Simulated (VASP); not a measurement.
# HfVO4 (F-43m) in VASP: single point with PBE

Aim: the single point of HfVO4 with PBE.

All numbers are computed with VASP 6.6.1; they aren't measurements. Logs are shortened: lines on timing, memory, paths and dates and some standing lists are left out, and cuts for length are marked.

**1. The cell of the first run**

The structure is cubic, space group F-43m (No. 216). Conventional cell: a = 6.275 Å, b = 6.275 Å, c = 6.275 Å, α = 90.00°, β = 90.00°, γ = 90.00°. Hf (site symmetry -43m) is surrounded by 12 O at 2.60 Å and 4 V at 2.72 Å. V (site symmetry -43m) is surrounded by 12 O at 2.60 Å and 4 Hf at 2.72 Å. O (site symmetry 3m) has 6 O at 2.21 to 2.22 Å as nearest neighbours.

The cell was built by a generator and needn't be a form met in nature.

**2. Single point, PBE, collinear spin, typed start (species swapped into the ErCdCu4 type (F-43m, No. 216))**

Contents of INCAR:

```
PREC = Accurate ; ENCUT = 520
EDIFF = 1E-7 ; ISMEAR = 0
SIGMA = 0.1 ; LREAL = F
LASPH = T ; NELM = 150
ALGO = Normal ; ISIF = 2
LWAVE = F ; LCHARG = F
ISPIN = 2 ; MAGMOM = 0 2 0 0 0 0
LORBIT = 11 ; LMAXMIX = 4
GGA = PE ; NBANDS = 36
```

Contents of KPOINTS:

```
regular mesh
0
Gamma
  6 6 6
```

Contents of POSCAR:

```
HfVO4
1.0
    0.0000000000      3.1372600148      3.1372600148
    3.1372600148      0.0000000000      3.1372600148
    3.1372600148      3.1372600148      0.0000000000
Hf V O
1 1 4
Direct
    0.7500000000      0.7500000000      0.7500000000
    0.0000000000      0.0000000000      0.0000000000
    0.8739308784      0.3753563739      0.3753563739
    0.3753563739      0.3753563739      0.3753563739
    0.3753563739      0.8739308784      0.3753563739
    0.3753563739      0.3753563739      0.8739308784
```

Potentials or basis: VASP PAW PBE potentials, release 64 (Hf_pv, V_sv, O).

Command:

```
$ cat potpaw_PBE.64/Hf_pv/POTCAR potpaw_PBE.64/V_sv/POTCAR potpaw_PBE.64/O/POTCAR > POTCAR
$ mpirun -np 1 vasp_std > vasp.out
```

OUTCAR:

```text
PREC = Accurate
   ENCUT = 520
   EDIFF = 1E-7
   ISMEAR = 0
   LREAL = F
   LASPH = T
   NELM = 150
   ISIF = 2
   ISPIN = 2
   LORBIT = 11
   GGA = PE

 ion  position               nearest neighbor table
   1  0.750  0.750  0.750-   3 2.60   5 2.60   6 2.60   4 2.60   4 2.60   4 2.60   3 2.60   6 2.60
                             5 2.60   3 2.60   5 2.60   6 2.60   2 2.72   2 2.72   2 2.72   2 2.72
   2  0.000  0.000  0.000-   1 2.72   1 2.72   1 2.72   1 2.72
   3  0.874  0.375  0.375-   1 2.60   1 2.60   1 2.60
   4  0.375  0.375  0.375-   1 2.60   1 2.60   1 2.60
   5  0.375  0.874  0.375-   1 2.60   1 2.60   1 2.60
   6  0.375  0.375  0.874-   1 2.60   1 2.60   1 2.60

  LATTYP: Found a face centered cubic cell.
 ALAT       =     6.2745200296

  Lattice vectors:

 A1 = (   0.0000000000,   3.1372600148,   3.1372600148)
 A2 = (   3.1372600148,   0.0000000000,   3.1372600148)
 A3 = (   3.1372600148,   3.1372600148,   0.0000000000)

Analysis of symmetry for initial positions (statically):
=====================================================================
 Subroutine PRICEL returns:
 Original cell was already a primitive cell.

 Routine SETGRP: Setting up the symmetry group for a
 face centered cubic supercell.

 Subroutine GETGRP returns: Found 24 space group operations
 (whereof 24 operations were pure point group operations)
 out of a pool of 48 trial point group operations.

The static configuration has the point symmetry T_d .

Analysis of symmetry for dynamics (positions and initial velocities):
=====================================================================
 Subroutine PRICEL returns:
 Original cell was already a primitive cell.

 Routine SETGRP: Setting up the symmetry group for a
 face centered cubic supercell.

 Subroutine GETGRP returns: Found 24 space group operations
 (whereof 24 operations were pure point group operations)
 out of a pool of 48 trial point group operations.

The dynamic configuration has the point symmetry T_d .

Analysis of structural, dynamic, and magnetic symmetry:
=====================================================================
 Subroutine PRICEL returns:
 Original cell was already a primitive cell.

 Routine SETGRP: Setting up the symmetry group for a
 face centered cubic supercell.

 Subroutine GETGRP returns: Found 24 space group operations
 (whereof 24 operations were pure point group operations)
 out of a pool of 48 trial point group operations.

The overall configuration has the point symmetry T_d .

 Subroutine INISYM returns: Found 24 space group operations
 (whereof 24 operations are pure point group operations),
 and found     1 'primitive' translations

----------------------------------------------------------------------------------------

                                     Primitive cell

  volume of cell :      61.7563

  direct lattice vectors                    reciprocal lattice vectors
     0.000000000  3.137260015  3.137260015    -0.159374740  0.159374740  0.159374740
     3.137260015  0.000000000  3.137260015     0.159374740 -0.159374740  0.159374740
     3.137260015  3.137260015  0.000000000     0.159374740  0.159374740 -0.159374740

  length of vectors
     4.436755662  4.436755662  4.436755662     0.276045148  0.276045148  0.276045148

  position of ions in fractional coordinates (direct lattice)
     0.750000000  0.750000000  0.750000000
     0.000000000  0.000000000  0.000000000
     0.873930878  0.375356374  0.375356374
     0.375356374  0.375356374  0.375356374
     0.375356374  0.873930878  0.375356374
     0.375356374  0.375356374  0.873930878

  ion indices of the primitive-cell ions
   primitive index   ion index
                 1           1
                 2           2
                 3           3
                 4           4
                 5           5
                 6           6

----------------------------------------------------------------------------------------

 KPOINTS: regular mesh

Automatic generation of k-mesh.
 Grid dimensions read from file:
 generate k-points for:    6    6    6

 Generating k-lattice:

  Cartesian coordinates                     Fractional coordinates (reciprocal lattice)
    -0.026562457  0.026562457  0.026562457     0.166666667  0.000000000  0.000000000
     0.026562457 -0.026562457  0.026562457     0.000000000  0.166666667  0.000000000
     0.026562457  0.026562457 -0.026562457     0.000000000  0.000000000  0.166666667

  Length of vectors
     0.046007525  0.046007525  0.046007525

  Shift w.r.t. Gamma in fractional coordinates (k-lattice)
     0.000000000  0.000000000  0.000000000

 Subroutine IBZKPT returns following result:
 ===========================================

 Found     16 irreducible k-points:

 Following reciprocal coordinates:
            Coordinates               Weight
  0.000000  0.000000  0.000000      1.000000
  0.166667  0.000000  0.000000      8.000000
  0.333333  0.000000  0.000000      8.000000
  0.500000  0.000000  0.000000      4.000000
  0.166667  0.166667  0.000000      6.000000
  0.333333  0.166667  0.000000     24.000000
[... 8 lines left out ...]
 -0.333333  0.333333  0.166667     24.000000
 -0.333333  0.500000  0.166667     12.000000
   k-points           NKPTS =     16   k-points in BZ     NKDIM =     16   number of bands    NBANDS=     36
   number of dos      NEDOS =    301   number of ions     NIONS =      6
   total plane-waves  NPLWV =  46656
   dimension x,y,z NGX =    36 NGY =   36 NGZ =   36
   dimension x,y,z NGXF=    72 NGYF=   72 NGZF=   72
   ions per type =               1   1   4
   NGX,Y,Z   is equivalent  to a cutoff of  13.49, 13.49, 13.49 a.u.
   NGXF,Y,Z  is equivalent  to a cutoff of  26.98, 26.98, 26.98 a.u.
 SYSTEM =  unknown system
   PREC   = accura    normal or accurate (medium, high low for compatibility)
   ISTART =      0    job   : 0-new  1-cont  2-samecut
   ICHARG =      2    charge: 1-file 2-atom 10-const
   ISPIN  =      2    spin polarized calculation?
   LNONCOLLINEAR =      F non collinear calculations
   LSORBIT =      F    spin-orbit coupling
   LASPH  =      T    aspherical Exc in radial PAW
   ENCUT  =  520.0 eV  38.22 Ry    6.18 a.u.   8.25  8.25  8.25*2*pi/ulx,y,z
   NELM   =    150;   NELMIN=  2; NELMDL= -5     # of ELM steps
   EDIFF  = 0.1E-06   stopping-criterion for ELM
   LREAL  =      F    real-space projection
   EDIFFG = 0.1E-05   stopping-criterion for IOM
   NSW    =      0    number of steps for IOM
   IBRION =     -1    ionic relax: 0-MD 1-quasi-New 2-CG
   NFREE  =      0    steps in history (QN), initial steepest desc. (CG)
   ISIF   =      2    stress and relaxation
   ISYM   =      2    0-nonsym 1-usesym 2-fastsym
   POTIM  = 0.5000    time-step for ionic-motion
   TEBEG  =    0.0;   TEEND  =   0.0 temperature during run
   PSTRESS=    0.0 pullay stress
   NELECT =      47.0000    total number of electrons
   NUPDOWN=      -1.0000    fix difference up-down
   EMIN   =  10.00;   EMAX   =-10.00  energy-range for DOS
   EFERMI =   0.00;   METHOD = LEGACY
   ISMEAR =     0;   SIGMA  =   0.10  broadening in eV -4-tet -1-fermi 0-gaus
   EFERMI_NEDOS =   21; number of points for ismear=-14 and -15
   IALGO  =     38    algorithm
   IMIX   =      4    mixing-type and parameters
     AMIX     =   0.40;   BMIX     =  1.00
     AMIX_MAG =   1.60;   BMIX_MAG =  1.00
  volume/ion in A,a.u.               =      10.29        69.46
  Fermi-wavevector in a.u.,A,eV,Ry     =   1.494676  2.824527 30.396165  2.234055
  Thomas-Fermi vector in A             =   2.606918
   LORBIT       =     11    0 simple, 1 ext, 2 COOP (PROOUT), +10 PAW based schemes
   GGA     = PE    functional components
   LHFCALC =     F    Hartree Fock is set to
   AEXX    =    0.0000 exact exchange contribution
   IVDW    =     0    specifies the selected vdW correction
   LEPSILON=     F    determine dielectric tensor
   LRPA    =     F    only Hartree local field effects (RPA)
 spin polarized calculation
 Gauss-broadening in eV      SIGMA  =   0.10
  energy-cutoff  :      520.00
  volume of cell :       61.76
 maximum number of plane-waves:      1687
 NGX is ok and might be reduce to    36
   NGX = 17   NGY = 17   NGZ = 17

 number of electron      47.0000004 magnetization       2.1122722

 Free energy of the ion-electron system (eV)
  ---------------------------------------------------
  ext. energy  EPLUGINS =         0.00000000
  ---------------------------------------------------
  free energy    TOTEN  =       -37.32564960 eV

  energy without entropy =      -37.29068111  energy(sigma->0) =      -37.30816536

 E-fermi :   6.5468     XC(G=0): -12.2704

 val. band max:        6.5386821278   @ k =   0.5000   0.0000   0.0000
 cond. band min:       6.5578597877   @ k =   0.5000   0.0000   0.0000
 fundamental gap:      0.0191776599
 Fermi energy:         6.5467661976

 spin component 1

 k-point     1 :       0.0000    0.0000    0.0000
  band No.  band energies     occupation
      1     -58.9838      1.00000
      2     -32.8882      1.00000
      3     -32.8882      1.00000
      4     -32.8881      1.00000
      5     -25.8420      1.00000
      6     -25.8420      1.00000
[... 27 lines left out ...]
     34      10.6244      0.00000
     35      15.5720      0.00000

 k-point     2 :       0.1667    0.0000    0.0000
  band No.  band energies     occupation
      1     -58.9839      1.00000
      2     -32.8888      1.00000
      3     -32.8888      1.00000
      4     -32.8887      1.00000
      5     -25.8503      1.00000
      6     -25.8418      1.00000
[... 27 lines left out ...]
     34      10.5179      0.00000
     35      15.1310      0.00000
[... 492 lines left out ...]
     34      12.1242      0.00000
     35      13.9872      0.00000

 k-point    16 :      -0.3333    0.5000    0.1667
  band No.  band energies     occupation
      1     -58.9841      1.00000
      2     -32.8952      1.00000
      3     -32.8939      1.00000
      4     -32.8846      1.00000
      5     -25.8704      1.00000
      6     -25.8515      1.00000
[... 27 lines left out ...]
     34      12.3711      0.00000
     35      13.8289      0.00000
 Fermi energy:         6.5467661976

 spin component 2

 k-point     1 :       0.0000    0.0000    0.0000
  band No.  band energies     occupation
      1     -56.4442      1.00000
      2     -30.3668      1.00000
      3     -30.3668      1.00000
      4     -30.3668      1.00000
      5     -25.5446      1.00000
      6     -25.5446      1.00000
[... 27 lines left out ...]
     34      10.8558      0.00000
     35      16.3875      0.00000

 k-point     2 :       0.1667    0.0000    0.0000
  band No.  band energies     occupation
      1     -56.4443      1.00000
      2     -30.3677      1.00000
      3     -30.3677      1.00000
      4     -30.3676      1.00000
      5     -25.5532      1.00000
      6     -25.5441      1.00000
[... 27 lines left out ...]
     34      10.8066      0.00000
     35      15.9067      0.00000
[... 492 lines left out ...]
     34      13.0413      0.00000
     35      14.7668      0.00000

 k-point    16 :      -0.3333    0.5000    0.1667
  band No.  band energies     occupation
      1     -56.4445      1.00000
      2     -30.3775      1.00000
      3     -30.3758      1.00000
      4     -30.3620      1.00000
      5     -25.5746      1.00000
      6     -25.5524      1.00000
[... 27 lines left out ...]
     34      13.2221      0.00000
     35      14.6792      0.00000
 [bands above 35 left out]

------------------------ aborting loop because EDIFF is reached ----------------------------------------

  FORCE on cell =-STRESS in cart. coord.  units (eV):
  Direction    XX          YY          ZZ          XY          YZ          ZX
  --------------------------------------------------------------------------------------
  -------------------------------------------------------------------------------------
  Total        0.1181181      0.1181181      0.1181181     -0.0000000     -0.0000000      0.0000000
  in kB        3.0643999      3.0643999      3.0643999     -0.0000000     -0.0000000      0.0000000
  external PRESSURE =       3.0643999 kB  Pullay stress =       0.0000000 kB

 VOLUME and BASIS-vectors are now :
 -----------------------------------------------------------------------------
  energy-cutoff  :      520.00
  volume of cell :       61.76
      direct lattice vectors                 reciprocal lattice vectors
     0.000000000  3.137260015  3.137260015    -0.159374740  0.159374740  0.159374740
     3.137260015  0.000000000  3.137260015     0.159374740 -0.159374740  0.159374740
     3.137260015  3.137260015  0.000000000     0.159374740  0.159374740 -0.159374740

 POSITION                                       TOTAL-FORCE (eV/Angst)
 -----------------------------------------------------------------------------------
      4.70589      4.70589      4.70589         0.000000      0.000000      0.000000
      0.00000      0.00000      0.00000         0.000000      0.000000      0.000000
      2.35518      3.91934      3.91934        -0.083506      0.083506      0.083506
      2.35518      2.35518      2.35518        -0.083506     -0.083506     -0.083506
      3.91934      2.35518      3.91934         0.083506     -0.083506      0.083506
      3.91934      3.91934      2.35518         0.083506      0.083506     -0.083506
 -----------------------------------------------------------------------------------
    total drift:                               -0.000001     -0.000001     -0.000001

  FREE ENERGIE OF THE ION-ELECTRON SYSTEM (eV)
  ---------------------------------------------------
  free  energy   TOTEN  =       -37.3256496048 eV

  energy  without entropy=      -37.2906811123  energy(sigma->0) =      -37.30816536

 total charge

# of ion       s       p       d       tot
------------------------------------------
    1        0.264   6.293   1.374   7.931
    2        2.168   6.088   3.112  11.368
    3        1.624   3.191   0.000   4.815
    4        1.624   3.191   0.000   4.815
    5        1.624   3.191   0.000   4.815
    6        1.624   3.191   0.000   4.815
--------------------------------------------------
tot          8.929  25.144   4.486  38.558

 magnetization (x)

# of ion       s       p       d       tot
------------------------------------------
    1        0.059   0.101   0.441   0.601
    2        0.057   0.046   2.538   2.642
    3        0.002  -0.342   0.000  -0.340
    4        0.002  -0.342   0.000  -0.340
    5        0.002  -0.342   0.000  -0.340
    6        0.002  -0.342   0.000  -0.340
--------------------------------------------------
tot          0.124  -1.221   2.980   1.883
```

It took 3.9 min on 1 thread of Intel Xeon Platinum 8375C at 2.90GHz (Ice Lake), shared host; peak memory 0.28 GiB.

Results:

* Free energy: -37.3256 eV
* Pressure: 0.3 GPa
* Largest force: 0.145 eV/Å
* Band gap on the k mesh: none (metal or under the smearing width)
* Net moment: 2.11 μB per cell
* Site moments: Hf +0.60; V +2.64; O -0.34 μB
* Valence electrons inside the program's atomic spheres: Hf 7.93; V 11.37; O 4.82

Forces in eV/Å, atoms in the order of the input:
```
Hf   0.000  0.000  0.000
V    0.000  0.000  0.000
O   -0.084  0.084  0.084
O   -0.084 -0.084 -0.084
O    0.084 -0.084  0.084
O    0.084  0.084 -0.084
```

Levels at points of the mesh, in eV from the Fermi level:
Spin up:
```tsv
k point	band 22	band 23	band 24	band 25	band 26	band 27	band 28	band 29
(0.00, 0.00, 0.00)	-0.23	-0.23	-0.23	0.63	0.63	1.52	1.52	1.52
(0.50, 0.00, 0.00)	-0.36	-0.36	-0.19	-0.01	-0.01	0.71	1.30	1.30
(0.50, 0.50, 0.00)	-1.76	-1.76	-0.68	-0.58	0.75	1.13	1.13	1.77
```
Spin down:
```csv
k point,band 18,band 19,band 20,band 21,band 22,band 23,band 24,band 25,band 26,band 27
"(0.00, 0.00, 0.00)",-0.60,-0.60,-0.60,0.27,0.27,0.27,0.29,0.68,0.68,0.68
"(0.50, 0.00, 0.00)",-3.36,-3.36,-2.68,-0.56,-0.10,0.01,0.01,1.48,1.48,1.68
"(0.50, 0.50, 0.00)",-3.55,-3.38,-2.92,-2.92,0.01,0.01,0.31,0.31,1.11,1.22
```

Caveat: semilocal functionals often make such compounds metallic where correlation or magnetic order opens a gap, which also shifts bond lengths. Spin-orbit coupling is left out, which matters for the levels of Hf.
